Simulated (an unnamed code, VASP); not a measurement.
# Cross-check of LiZnF3 between VASP and the unnamed code, part 2 of 2

Wanted: the spread between two codes on one cell, functional and k mesh. The cell is taken from a series of runs on this material, whose earlier steps may have relaxed, scaled, displaced or heated it; both programs get it as it stands.

VASP 6.6.1 and the unnamed code.

So far: Starting point; VASP: relaxation of cell and atoms, r2SCAN.

### Step 3. The unnamed code: relaxation of cell and atoms, r2SCAN

Level of this step: the unnamed code beside VASP: Kohn-Sham DFT, plane waves, r2SCAN (unnamed code).

The unnamed code runs on its PAW soft_1 files.

The same cell, functional, mesh and smearing now go to the unnamed code, which takes its cutoff from its data sets.

Contents of input.yaml:

```yaml
crystal:
  lattice:
    - [3.914, 0.0, 0.0]
    - [0.0, 3.914, 0.0]
    - [0.0, 0.0, 3.914]
  atoms:
    - { symbol: Zn, position: [0.0, 0.0, 0.0] }
    - { symbol: F, position: [0.5, 0.0, 0.0] }
    - { symbol: F, position: [0.0, 0.0, 0.5] }
    - { symbol: F, position: [0.0, 0.5, 0.0] }
    - { symbol: Li, position: [0.5, 0.5, 0.5] }
kpoints:
  mp_grid: { grid: [7, 7, 7] }
scf:
  occupations: { method: fermi_dirac, width: 0.05 }
hamiltonian:
  xc: r2scan
  pseudopotentials: { kind: paw, paw: { folder: soft_1 } }
relax:
  f_tol: 0.015
  max_steps: 70
  cell: {}
output:
  forces: true
  stress: true
```

Started as:

```
$ dft run input.yaml --threads 4 --pin off --max-ram 8192MiB --backend cpu --events-out ev --progress --plain --runs-dir out
```

Numbers of over 12 decimals in the logs are rounded to 6 here.

Output:

```text
Engine: dft, x86_64-unknown-linux-gnu
Pseudopotentials: kind: paw
Pseudopotential: Zn, paw, valence charge 12, recommended cutoff 500 eV (meta_gga), soft_1/Zn.paw
Pseudopotential: F, paw, valence charge 7, recommended cutoff 500 eV (meta_gga), soft_1/F.paw
Pseudopotential: Li, paw, valence charge 3, recommended cutoff 500 eV (meta_gga), soft_1/Li.paw
Functional definition: r2SCAN
  parameter k0 = 0.174
  parameter k1 = 0.065
  parameter a1 = 4.9479
  exchange = r2scan_x(k0 = k0, k1 = k1, a1 = a1)
  correlation = r2scan_c
Crystal: 5 atoms, lattice volume = 59.960 Å³
Basis set: ecut = 500 eV, 1503 PW (Γ), exchange–correlation on 120×120×120 points (64 copies of the dense FFT grid, shifted against one another)
Bands: 23, of which v1, the nominal top of the filled ones, is band 18 counted from 1 (17 counted from 0)
Symmetry: 48 space group operations
Space group: Pm-3m (ITA 221), of the structure as read, at distance tolerance 3.9e-5 Å
k-points: 20 of 343
Non-local potential: Zn, projectors of the file, l = 0: 2, l = 1: 2, l = 2: 3, l = 3: 1
Non-local potential: F, projectors of the file, l = 0: 2, l = 1: 2, l = 2: 1
Non-local potential: Li, projectors of the file, l = 0: 3, l = 1: 2, l = 2: 1
PAW form: soft (Blöchl's): semilocal exchange-correlation on the pseudo side does not see the compensation charge
PAW frozen core: Zn, regenerated for the run's functional (the file was generated under x = pbe(κ = 0.804, μ = 0.219515), c = pbe(β = 0.066725))
PAW frozen core: F, regenerated for the run's functional (the file was generated under x = pbe(κ = 0.804, μ = 0.219515), c = pbe(β = 0.066725))
PAW one-centre angular grid: Zn, 590 points (default); XC on 160 Gauss nodes
PAW one-centre angular grid: F, 302 points (default); XC on 160 Gauss nodes
PAW one-centre angular grid: Li, 302 points (default); XC on 295 of its mesh's 2161 points in the sphere
Initial density: superposition of atomic densities (chi_scale 0.1, normalization cell, long waves kept (reshape's long-wave potential 0.02 eV rms))
Initial wavefunctions: pseudopotential atomic-orbital guess
Functional: x = r2scan, c = r2scan; τ floored in thin density (d = 2e-4 eV/Å³)
SCF iter   1: F=—  HF=-5968.547212 eV  |F-HF|=—  |Δ(HF+E_count)|=         —  Δρ=1.82e-1  dr2=1.14e1  dr2_τ=2.42e-2  ethr=3.10e-3  ⟨swp⟩=6.0  Hψ=2308  notcnv=0
preconditioner: auto → Resta (q_TF=auto, 2.506 Å⁻¹)  ε∞=3.3  [insulator: Δε(μ)=4.434 eV  Ē_g=18.539 eV  σ=0.050 eV  W_gap=1.00  n_scr=18 (ndim 8)  ℏωp=28.0 eV  f_vac=0.007  D(μ)=0.00/eV (n_scr^D=0)  ε∞_Penn≈3.3]
SCF iter   2: F=—  HF=-5964.507219 eV  |F-HF|=—  |Δ(HF+E_count)|=    4.04e0  Δρ=4.28e-2  dr2=9.51e-1  dr2_τ=5.07e-2  ethr=3.10e-3  ⟨swp⟩=3.2  Hψ=1315  notcnv=0  defer=20
SCF iter   3: F=—  HF=-5964.136875 eV  |F-HF|=—  |Δ(HF+E_count)|=   3.70e-1  Δρ=2.06e-2  dr2=2.68e-1  dr2_τ=3.68e-3  ethr=2.64e-3  ⟨swp⟩=2.0  Hψ=940  notcnv=0
automatic band count: iteration 3 solves 22 bands in place of 23: the levels show a gap, and the empty bands left out lie too high to hold charge; the band table lists the bands solved (type scf.n_extra_bands for more)
SCF iter   4: F=—  HF=-5964.140729 eV  |F-HF|=—  |Δ(HF+E_count)|=   3.85e-3  Δρ=1.05e-2  dr2=2.61e-2  dr2_τ=6.23e-4  ethr=7.45e-4  ⟨swp⟩=3.1  Hψ=853  notcnv=0
SCF iter   5: F=—  HF=-5964.177142 eV  |F-HF|=—  |Δ(HF+E_count)|=   3.64e-2  Δρ=5.95e-3  dr2=1.37e-2  dr2_τ=6.62e-4  ethr=7.25e-5  ⟨swp⟩=2.7  Hψ=972  notcnv=0
SCF iter   6: F=—  HF=-5964.172460 eV  |F-HF|=—  |Δ(HF+E_count)|=   4.68e-3  Δρ=2.37e-3  dr2=1.74e-3  dr2_τ=2.33e-5  ethr=3.81e-5  ⟨swp⟩=2.0  Hψ=800  notcnv=0
SCF iter   7: F=—  HF=-5964.172223 eV  |F-HF|=—  |Δ(HF+E_count)|=   2.37e-4  Δρ=5.10e-4  dr2=9.84e-5  dr2_τ=1.96e-6  ethr=4.83e-6  ⟨swp⟩=2.0  Hψ=715  notcnv=0
SCF iter   8: F=—  HF=-5964.172207 eV  |F-HF|=—  |Δ(HF+E_count)|=   1.57e-5  Δρ=1.34e-4  dr2=6.34e-6  dr2_τ=1.30e-7  ethr=2.73e-7  ⟨swp⟩=2.0  Hψ=674  notcnv=0
SCF iter   9: F=-5964.172207 eV  HF=-5964.172207 eV  |F-HF|=3.01e-8  |Δ(HF+E_count)|=   9.11e-7  Δρ=1.28e-5  dr2=7.75e-8  dr2_τ=1.57e-9  ethr=2.78e-10  ⟨swp⟩=3.2  Hψ=1961  notcnv=0
SCF 1 converged in 9 iterations: F = -5964.172207 eV  dr2 = 7.75e-8
  greatest PAW one-centre occupation: 0.999 electrons in one spin orbital (limit 2), on the Li atom at site 4 (counted from 0), in its partial waves of l = 0
relax step   1: F+E_penalty+E_count = -5964.17220662 eV  Δ(F+E_penalty+E_count) = +0.000e0 eV  max|allowed force component| = 3.092e-29 eV/Å  Δτ_max = 0.0000 Å  P = +3.529 GPa  Ω = 59.960 Å³  (9 SCF iters, dr2 threshold 1.00e-7 eV, accepted)
[...]
relax step   2: F+E_penalty+E_count = -5964.18934268 eV  Δ(F+E_penalty+E_count) = -1.714e-2 eV  max|allowed force component| = 5.781e-30 eV/Å  Δτ_max = 0.0000 Å  P = +1.738 GPa  Ω = 61.083 Å³  energy of the carried Pulay correction = -1.217e-3 eV  (7 SCF iters, dr2 threshold 5.00e-7 eV, accepted)
[...]
relax step   3: F+E_penalty+E_count = -5964.19456376 eV  Δ(F+E_penalty+E_count) = -5.221e-3 eV  max|allowed force component| = 5.248e-30 eV/Å  Δτ_max = 0.0000 Å  P = +0.105 GPa  Ω = 62.213 Å³  energy of the carried Pulay correction = -2.405e-3 eV  (7 SCF iters, dr2 threshold 5.00e-7 eV, accepted)
[...]
relax step   4: F+E_penalty+E_count = -5964.19451041 eV  Δ(F+E_penalty+E_count) = +5.335e-5 eV  max|allowed force component| = 1.834e-30 eV/Å  Δτ_max = 0.0000 Å  P = +0.001 GPa  Ω = 62.289 Å³  energy of the carried Pulay correction = -2.484e-3 eV  (6 SCF iters, dr2 threshold 2.78e-8 eV, accepted)
[...]
relax step   5: F+E_penalty+E_count = -5964.19693015 eV  Δ(F+E_penalty+E_count) = -2.420e-3 eV  max|allowed force component| = 3.361e-30 eV/Å  Δτ_max = 0.0000 Å  P = -0.015 GPa  Ω = 62.289 Å³  stress off target by 1.53e-2 GPa  SCF on the basis re-selected at this cell (its energy is not comparable with the rows above)  (7 SCF iters)
basis re-selected at this cell: Δ(F+E_penalty+E_count) = -2.420e-3 eV, ΔP = -0.017 GPa vs the last step (what re-selecting the basis moved, of the pressure what is left beyond the Pulay correction that the steps carried, after the strain that the cell walked since its last selection, with what the two solves' SCF thresholds leave and, on support functions, any second-order correction that the steps lacked; it is no m [...]
SCF converged after 7 iterations
Free energy (F): -5964.196930 eV
Harris-Foulkes:  -5964.196930 eV  (|F-HF|=3.64e-12)
Internal energy: -5964.196930 eV  (E = F + TS)
E sigma→0 (E₀):  -5964.196930 eV
Fermi energy:    4.300956 eV
--- Per-component energies (eV) ---
  E_band       = -243.040726
  E_kinetic    = 757.769616
  E_local      = -4468.225125  (includes V_loc(G=0)·N_el)
  E_nonlocal   = 1077.801480
  E_hartree    = 1727.963976
  E_xc         = -306.660147
  E_vxc        = -398.788564  (∫ρ·V_xc dr)
  E_paw        = -2569.512022  (= ΣΔE_a)
  E_vpaw       = -695.716697  (= ΣTr[D̂ρ^β])
  E_aug_tail   = 0.001047  (compensation charges beyond the density's cutoff)
  E_vtau       = 28.189686  (kinetic-family band-sum trace: ∫τ·v_τ [+ j·A + Jᵃ·Aᵃ] dr)
  E_ewald      = -2183.058962
  E_core_change = -0.276792  (= ΣΔE_core)
  E_smearing   = -0.000000  (= −TS)
  E_closure    = 0.000000  (closes the sum)
  Σ components = -5964.196930   (vs F -5964.196930, Δ=0.00e0)
--- Forces (eV/Å), atoms counted from 1 ---
  atom   1  Zn     0.00000000    -0.00000000    -0.00000000
  atom   2  F      0.00000000    -0.00000000     0.00000000
  atom   3  F     -0.00000000    -0.00000000    -0.00000000
  atom   4  F      0.00000000    -0.00000000     0.00000000
  atom   5  Li    -0.00000000     0.00000000     0.00000000
  max |Σ_I F_I| component: 4.23e-30 eV/Å
--- Stress (GPa, compression-positive) ---
       -0.015311      -0.000000      -0.000000
       -0.000000      -0.015311       0.000000
       -0.000000       0.000000      -0.015311
  P = ⅓ Tr σ = -0.0153 GPa (-0.153 kbar)
--- Relaxed structure (4 steps of the walk, 4 accepted, 1 SCFs on fresh bases) ---
  F+E_penalty+E_count = -5964.19693015 eV   max|allowed force component| = 3.361e-30 eV/Å   (the final SCF, on the basis selected at the relaxed cell)
  cell:  # Å, volume = 62.2895 Å³
    - [3.964042, 0, 0]
    - [0, 3.964042, 0]
    - [0, 0.0, 3.964042]
  atoms:
    - { symbol: Zn, position: [0, 0, 0] }
    - { symbol: F, position: [0.5, 0, 0] }
    - { symbol: F, position: [0, 0, 0.5] }
    - { symbol: F, position: [0, 0.5, 0] }
    - { symbol: Li, position: [0.5, 0.5, 0.5] }
```

The job ended after 11 s (4 threads of AMD EPYC 7R13 (Zen 3), shared host; peak memory 0.63 GiB).

### Step 4. Side by side

Known differences besides the potentials themselves: VASP keeps PBE cores, the unnamed code makes them for the functional; the cutoff is 500 eV in the unnamed code and 600 eV in VASP; the unnamed code adds a Pulay correction to the stress that steers its cell, VASP none. Total energies have different zeros and are not compared.

The two programs side by side:

```
                                         quantity  unnamed  VASP  difference
                                      volume (Å³)   62.29  62.40     -0.18 %
edge a after relaxation, in the typed setting (Å)   3.964  3.966     -0.06 %
```

### Step 5. Results

```yaml
difference_in_volume_relaxation_of_cell_and_atoms_r2scan: -0.18 %
```

**Reading.** The difference in volume is -0.18 % (relaxation of cell and atoms, r2SCAN), within the 1.2 % picked in this series as the mark of a large difference, as far as the stopping tolerances let one tell. How closely two codes agree says nothing of how well the functional describes the real material.

[Lines on the potential files, build, host, timing and source positions are cut from VASP's logs without a mark.]

[Logs are printed without paths, hosts, clocks, repeated set-up lines and the standing remarks that a program may print on its own settings, such as how far it seeks lower states.]

[Hosts, paths, dates, database ids (printed as entryN), source tags and the programs' standing remarks are cut or masked in the printed files.]

[VASP runs that did not converge can be left out without a line of their own.]
